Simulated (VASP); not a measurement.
Crystal: PmO.

```
CELL_PARAMETERS angstrom
3.15591 0.00000 0.00000
-1.57796 2.73310 0.00000
0.00000 0.00000 3.08001
ATOMIC_POSITIONS crystal
Pm 0.00000 0.00000 0.00000
O 0.66667 0.33333 0.50000
```

The cell comes from a database or a generator and needn't be the stable form of this composition.

Base run:

```yaml
Program: VASP 6.6.1
Functional: r2SCAN
Potentials_or_basis: VASP PAW PBE potentials, release 64 (Pm, O)
Cutoff: 520 eV
k_mesh: 7 × 7 × 6
Occupations: gaussian, width 0.05 eV
Spin: no spin polarisation
Hubbard_terms: Pm f U = 3 eV
```

Its results: band gap on the k mesh none (metal or under the smearing width); pressure 27.7 GPa.

**Question.** The run is repeated on the same cell with these changes: spin from no spin polarisation to collinear spin, random start; further incar settings from ALGO = Normal; EDIFF = 1e-07; NBANDS = 18 to ALGO = Normal; EDIFF = 1e-06; NBANDS = 22. What comes out?

**Answer.** Band gap on the k mesh none (metal or under the smearing width); pressure 37.6 GPa; net moment -4.91 μB per cell; site moments Pm -4.64; O +0.06 μB.

Caveats: the PAW data sets were made with another functional, which shifts forces and pressure a little; an odd number of electrons without spin polarisation forces a metal (some runs); a magnetic or distorted state may lie lower (some runs); U without spin polarisation on a metal has little footing (some runs); the magnetic or orbital state may not be the lowest (some runs); the pressure on the cell as given is tens of GPa (some runs); spin-orbit coupling is left out, which moves the levels of the heavy elements (some runs).

Time and hardware: of two timed runs behind this (r2SCAN+U single point; inputs of 2 atoms), the shorter took 37 s of wall time and the longer 72 s, on one MPI rank of Intel Xeon 6975P-C (Granite Rapids). Launch command: `mpirun -np 1 vasp_std > vasp.out`. The hosts were shared, so the times are rough.
